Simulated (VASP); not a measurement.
VASP input:

**KPOINTS**
```
Automatic mesh
0
Gamma
7 7 7
0 0 0
```

### INCAR
```
SYSTEM = KF
PREC = Accurate
ENCUT = 520
EDIFF = 1E-6
NELM = 100
ALGO = Normal
LREAL = .FALSE.
LASPH = .TRUE.
ISMEAR = 0
SIGMA = 0.05
GGA = PE
LWAVE = .FALSE.
LCHARG = .FALSE.
ISIF = 2
NBANDS = 6
```

POSCAR:
```
KF
1
    0.0000000000     2.6750000000     2.6750000000
    2.6750000000     0.0000000000     2.6750000000
    2.6750000000     2.6750000000     0.0000000000
K F
1 1
Direct
  0.0000000000   0.0000000000   0.0000000000
  0.5000000000   0.5000000000   0.5000000000
```

POTCAR, in this order: K_sv F (PBE.64 set). Program: vasp_std.

The resulting files:

### standard output
```
 POSCAR found type information on POSCAR K F
 POSCAR found :  2 types and       2 ions
 Reading from existing POTCAR
 Reading from existing POTCAR
 LDA part: xc-table for (Slater+PW92), standard interpolation

 -----------------------------------------------------------------------------
|                                                                             |
|     EEEEEEE  RRRRRR   RRRRRR   OOOOOOO  RRRRRR      ###     ###     ###     |
|     E        R     R  R     R  O     O  R     R     ###     ###     ###     |
|     E        R     R  R     R  O     O  R     R     ###     ###     ###     |
|     EEEEE    RRRRRR   RRRRRR   O     O  RRRRRR       #       #       #      |
|     E        R   R    R   R    O     O  R   R                               |
|     E        R    R   R    R   O     O  R    R      ###     ###     ###     |
|     EEEEEEE  R     R  R     R  OOOOOOO  R     R     ###     ###     ###     |
|                                                                             |
|     The number of bands is not sufficient to hold all electrons. I am       |
|     sorry, but this calculation does not make sense. If you want to         |
|     calculate only selected states, you need to set either EFERMI or        |
|     EREF. EREF specifies around which energy states are supposed to be      |
|     calculated.                                                             |
|     I found NBANDS = 6, NELECT = 16.                                        |
|                                                                             |
|       ---->  I REFUSE TO CONTINUE WITH THIS SICK JOB ... BYE!!! <----       |
|                                                                             |
 -----------------------------------------------------------------------------
```

Problem. Read input and log: which fault does this run have?
(A) ICHARG = 11 asks for a fixed density, but there is no CHGCAR
(B) NBANDS is too small to hold all electrons
(C) one atom is typed twice, on or next to the same site
(D) fractional coordinates stand under the word Cartesian

Solution. B, NBANDS is too small to hold all electrons. VASP stops with an error: The number of bands is not sufficient to hold all electrons. I am sorry, but this calculation does not make sense. If you want to calculate only selected states, you need to set either EFERMI or EREF. EREF specifies around which energy states are supposed to be calculated. I found NBANDS = 6, NELECT = 16. ----> I REFUSE TO CONTINUE WITH THIS SICK JOB ... BYE!!! <----

To mend it, remove NBANDS.

The mended run (PBE GGA, plane waves, VASP's PBE PAW potentials (set 64)) converges, and its OSZICAR ends with
```
   1 F= -.82913862E+01 E0= -.82913862E+01  d E =-.452948E-19
```

The compound is KF in the rock salt structure. The cell was not relaxed at this level.
